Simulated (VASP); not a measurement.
# TaNbO6 (Fm-3m) in VASP: a series of runs, part 2 of 2

VASP 6.6.1. Earlier steps stand in the parts before.

### Step 4. Single point, PBEsol

INCAR reads:

```
SYSTEM = TaNbO6
PREC = Accurate ; ENCUT = 600
EDIFF = 1E-6 ; ISMEAR = 1
SIGMA = 0.05 ; LREAL = .False.
LASPH = .True. ; NELM = 120
ALGO = Normal ; ISIF = 2
LWAVE = .False. ; LCHARG = .True.
GGA = PS ; LELF = .True.
LVHAR = .True. ; NBANDS = 40
GGA_COMPAT = .False.
```

KPOINTS reads:

```
regular mesh
0
Gamma
  10 10 10
  0 0 0
```

POSCAR reads:

```
TaNbO6
1.0
    0.0000000000      3.9209413280      3.9209413280
    3.9209413280      0.0000000000      3.9209413280
    3.9209413280      3.9209413280      0.0000000000
Ta Nb O
1 1 6
Direct
    0.5000000000      0.5000000000      0.5000000000
    0.0000000000      0.0000000000      0.0000000000
    0.7501987805      0.2498012195      0.2498012195
    0.2498012195      0.2498012195      0.7501987805
    0.7501987805      0.7501987805      0.2498012195
    0.7501987805      0.2498012195      0.7501987805
    0.2498012195      0.7501987805      0.2498012195
    0.2498012195      0.7501987805      0.7501987805
```

Potentials or basis: VASP PAW PBE potentials, release 64 (Ta_pv, Nb_sv, O).

On the command line:

```sh
$ cat potpaw_PBE.64/Ta_pv/POTCAR potpaw_PBE.64/Nb_sv/POTCAR potpaw_PBE.64/O/POTCAR > POTCAR
$ mpirun -np 1 vasp_std > vasp.out
```

OUTCAR:

```text
SYSTEM = TaNbO6
   PREC = Accurate
   ENCUT = 600
   EDIFF = 1E-6
   ISMEAR = 1
   LREAL = .False.
   LASPH = .True.
   NELM = 120
   ISIF = 2
   GGA = PS

 ion  position               nearest neighbor table
   1  0.500  0.500  0.500-   3 1.96   4 1.96   5 1.96   6 1.96   7 1.96   8 1.96
   2  0.000  0.000  0.000-   3 1.96   4 1.96   5 1.96   6 1.96   7 1.96   8 1.96
   3  0.750  0.250  0.250-   2 1.96   1 1.96
   4  0.250  0.250  0.750-   2 1.96   1 1.96
   5  0.750  0.750  0.250-   2 1.96   1 1.96
   6  0.750  0.250  0.750-   2 1.96   1 1.96
   7  0.250  0.750  0.250-   2 1.96   1 1.96
   8  0.250  0.750  0.750-   2 1.96   1 1.96

  LATTYP: Found a face centered cubic cell.
 ALAT       =     7.8418826560

  Lattice vectors:

 A1 = (   0.0000000000,   3.9209413280,   3.9209413280)
 A2 = (   3.9209413280,   0.0000000000,   3.9209413280)
 A3 = (   3.9209413280,   3.9209413280,   0.0000000000)

Analysis of symmetry for initial positions (statically):
=====================================================================
 Subroutine PRICEL returns:
 Original cell was already a primitive cell.

 Routine SETGRP: Setting up the symmetry group for a
 face centered cubic supercell.

 Subroutine GETGRP returns: Found 48 space group operations
 (whereof 48 operations were pure point group operations)
 out of a pool of 48 trial point group operations.

The static configuration has the point symmetry O_h .

Analysis of symmetry for dynamics (positions and initial velocities):
=====================================================================
 Subroutine PRICEL returns:
 Original cell was already a primitive cell.

 Routine SETGRP: Setting up the symmetry group for a
 face centered cubic supercell.

 Subroutine GETGRP returns: Found 48 space group operations
 (whereof 48 operations were pure point group operations)
 out of a pool of 48 trial point group operations.

The dynamic configuration has the point symmetry O_h .

 Subroutine INISYM returns: Found 48 space group operations
 (whereof 48 operations are pure point group operations),
 and found     1 'primitive' translations

----------------------------------------------------------------------------------------

                                     Primitive cell

  volume of cell :     120.5594

  direct lattice vectors                    reciprocal lattice vectors
     0.000000000  3.920941328  3.920941328    -0.127520398  0.127520398  0.127520398
     3.920941328  0.000000000  3.920941328     0.127520398 -0.127520398  0.127520398
     3.920941328  3.920941328  0.000000000     0.127520398  0.127520398 -0.127520398

  length of vectors
     5.545048403  5.545048403  5.545048403     0.220871809  0.220871809  0.220871809

  position of ions in fractional coordinates (direct lattice)
     0.500000000  0.500000000  0.500000000
     0.000000000  0.000000000  0.000000000
     0.750198780  0.249801220  0.249801220
     0.249801220  0.249801220  0.750198780
     0.750198780  0.750198780  0.249801220
     0.750198780  0.249801220  0.750198780
     0.249801220  0.750198780  0.249801220
[... 43 lines left out ...]
  0.200000  0.000000  0.000000      8.000000
  0.300000  0.000000  0.000000      8.000000
  0.400000  0.000000  0.000000      8.000000
  0.500000  0.000000  0.000000      4.000000
[... 16 lines left out ...]
  0.300000  0.300000  0.000000      6.000000
  0.400000  0.300000  0.000000     24.000000
 [... further k-points ...]
   k-points           NKPTS =     47   k-points in BZ     NKDIM =     47   number of bands    NBANDS=     40
   number of dos      NEDOS =    301   number of ions     NIONS =      8
   total plane-waves  NPLWV = 110592
   dimension x,y,z NGX =    48 NGY =   48 NGZ =   48
   dimension x,y,z NGXF=    96 NGYF=   96 NGZF=   96
   ions per type =               1   1   6
   NGX,Y,Z   is equivalent  to a cutoff of  14.39, 14.39, 14.39 a.u.
   NGXF,Y,Z  is equivalent  to a cutoff of  28.78, 28.78, 28.78 a.u.
 SYSTEM =  TaNbO6
   PREC   = accura    normal or accurate (medium, high low for compatibility)
   ISTART =      0    job   : 0-new  1-cont  2-samecut
   ICHARG =      2    charge: 1-file 2-atom 10-const
   ISPIN  =      1    spin polarized calculation?
   LNONCOLLINEAR =      F non collinear calculations
   LSORBIT =      F    spin-orbit coupling
   LASPH  =      T    aspherical Exc in radial PAW
   ENCUT  =  600.0 eV  44.10 Ry    6.64 a.u.  11.07 11.07 11.07*2*pi/ulx,y,z
   NELM   =    120;   NELMIN=  2; NELMDL= -5     # of ELM steps
   EDIFF  = 0.1E-05   stopping-criterion for ELM
   LREAL  =      F    real-space projection
   EDIFFG = 0.1E-04   stopping-criterion for IOM
   NSW    =      0    number of steps for IOM
   IBRION =     -1    ionic relax: 0-MD 1-quasi-New 2-CG
   NFREE  =      0    steps in history (QN), initial steepest desc. (CG)
   ISIF   =      2    stress and relaxation
   ISYM   =      2    0-nonsym 1-usesym 2-fastsym
   POTIM  = 0.5000    time-step for ionic-motion
   TEBEG  =    0.0;   TEEND  =   0.0 temperature during run
   PSTRESS=    0.0 pullay stress
   NELECT =      60.0000    total number of electrons
   NUPDOWN=      -1.0000    fix difference up-down
   EMIN   =  10.00;   EMAX   =-10.00  energy-range for DOS
   EFERMI =   0.00;   METHOD = LEGACY
   ISMEAR =     1;   SIGMA  =   0.05  broadening in eV -4-tet -1-fermi 0-gaus
   EFERMI_NEDOS =   21; number of points for ismear=-14 and -15
   IALGO  =     38    algorithm
   IMIX   =      4    mixing-type and parameters
     AMIX     =   0.40;   BMIX     =  1.00
     AMIX_MAG =   1.60;   BMIX_MAG =  1.00
  volume/ion in A,a.u.               =      15.07       101.70
  Fermi-wavevector in a.u.,A,eV,Ry     =   1.297353  2.451642 22.900312  1.683125
  Thomas-Fermi vector in A             =   2.428751
   LORBIT       =      0    0 simple, 1 ext, 2 COOP (PROOUT), +10 PAW based schemes
   GGA     = PS    functional components
   LHFCALC =     F    Hartree Fock is set to
   AEXX    =    0.0000 exact exchange contribution
   IVDW    =     0    specifies the selected vdW correction
   LEPSILON=     F    determine dielectric tensor
   LRPA    =     F    only Hartree local field effects (RPA)
 non-spin polarized calculation
 Methfessel and Paxton  Order N= 1 SIGMA  =   0.05
  energy-cutoff  :      600.00
  volume of cell :      120.56
 maximum number of plane-waves:      4044
 NGX is ok and might be reduce to    48
   NGX = 23   NGY = 23   NGZ = 23

 number of electron      60.0000009 magnetization

 Free energy of the ion-electron system (eV)
  ---------------------------------------------------
  ext. energy  EPLUGINS =         0.00000000
  ---------------------------------------------------
  free energy    TOTEN  =       -72.07246497 eV

  energy without entropy =      -72.07165637  energy(sigma->0) =      -72.07219544

 E-fermi :  -0.0559     XC(G=0):  -9.3898

 val. band max:       -0.0585586931   @ k =   0.3000   0.1000   0.0000
 cond. band min:      -0.0445611347   @ k =   0.3000   0.0000   0.0000
 fundamental gap:      0.0139975584
 Fermi energy:        -0.0558779985

 k-point     1 :       0.0000    0.0000    0.0000
  band No.  band energies     occupation
      1     -54.2326      2.00000
      2     -33.5927      2.00000
      3     -33.5927      2.00000
      4     -33.5927      2.00000
      5     -30.4680      2.00000
      6     -30.4680      2.00000
[... 1021 lines left out ...]
     39       8.3776      0.00000
     40       9.0514      0.00000

 [... further k-points ...]

------------------------ aborting loop because EDIFF is reached ----------------------------------------

  FORCE on cell =-STRESS in cart. coord.  units (eV):
  Direction    XX          YY          ZZ          XY          YZ          ZX
  --------------------------------------------------------------------------------------
  -------------------------------------------------------------------------------------
  Total       -0.0523551     -0.0523551     -0.0523551      0.0000000     -0.0000000     -0.0000000
  in kB       -0.6957740     -0.6957740     -0.6957740      0.0000000     -0.0000000     -0.0000000
  external PRESSURE =      -0.6957740 kB  Pullay stress =       0.0000000 kB

 VOLUME and BASIS-vectors are now :
 -----------------------------------------------------------------------------
  energy-cutoff  :      600.00
  volume of cell :      120.56
      direct lattice vectors                 reciprocal lattice vectors
     0.000000000  3.920941328  3.920941328    -0.127520398  0.127520398  0.127520398
     3.920941328  0.000000000  3.920941328     0.127520398 -0.127520398  0.127520398
     3.920941328  3.920941328  0.000000000     0.127520398  0.127520398 -0.127520398

 POSITION                                       TOTAL-FORCE (eV/Angst)
 -----------------------------------------------------------------------------------
      3.92094      3.92094      3.92094         0.000000     -0.000000     -0.000000
      0.00000      0.00000      0.00000         0.000000      0.000000     -0.000000
      1.95891      3.92094      3.92094        -0.085422      0.000000     -0.000000
      3.92094      3.92094      1.95891         0.000000      0.000000     -0.085422
      3.92094      3.92094      5.88297         0.000000      0.000000      0.085422
      3.92094      5.88297      3.92094         0.000000      0.085422     -0.000000
      3.92094      1.95891      3.92094         0.000000     -0.085422     -0.000000
      5.88297      3.92094      3.92094         0.085422      0.000000     -0.000000
 -----------------------------------------------------------------------------------
    total drift:                                0.000000      0.000000      0.000000

  FREE ENERGIE OF THE ION-ELECTRON SYSTEM (eV)
  ---------------------------------------------------
  free  energy   TOTEN  =       -72.0724649724 eV

  energy  without entropy=      -72.0716563739  energy(sigma->0) =      -72.07219544
```

Wall time 5.7 min (1 thread of Intel Xeon Platinum 8488C (Sapphire Rapids), shared host); peak memory 0.47 GiB.

Results:

```yaml
Free_energy: -72.0725 eV
Pressure: -0.1 GPa
Largest_force: 0.085 eV/Å
Band_gap_on_the_k_mesh: zero (bands 30 and 31 overlap by 0.53 eV)
```

Forces in eV/Å, atoms in the order of the input:
```
Ta   0.000  0.000  0.000
Nb   0.000  0.000  0.000
O   -0.085  0.000  0.000
O    0.000  0.000 -0.085
O    0.000  0.000  0.085
O    0.000  0.085  0.000
O    0.000 -0.085  0.000
O    0.085  0.000  0.000
```

Caveat: the PAW data sets were made with another functional, which shifts forces and pressure a little; spin-orbit coupling is left out, which moves the levels of the heavy elements.
